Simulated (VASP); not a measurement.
```
NaCl
1.0
    0.00000     2.83946     2.83946
    2.83946     0.00000     2.83946
    2.83946     2.83946     0.00000
Na Cl
1 1
Direct
  0.02641   0.97359   0.97359
  0.50000   0.50000   0.50000
```

These are PBE GGA, VASP's PBE PAW potentials (set 64) (plane waves; VASP) values and carry that method's errors. Numerical set-up: 480 eV cut-off, 8×8×8 Γ-centred mesh, Gaussian smearing of 0.050 eV, potentials Na_pv Cl.

Give the force on each atom (eV/Å).

```json
[
 {"atom": "Na1", "Fx": "0.206", "Fy": "0.000", "Fz": "0.000"},
 {"atom": "Cl2", "Fx": "-0.206", "Fy": "0.000", "Fz": "0.000"}
]
```

Give the stress tensor in GPa (positive for a compressed cell).

```
0.92  0.00  0.00
0.00  0.08  0.00
0.00  0.00  0.08
```
The pressure is its mean diagonal, 0.36 GPa.

The compound is NaCl in the rock salt structure. This cell was strained or had an atom moved on purpose.
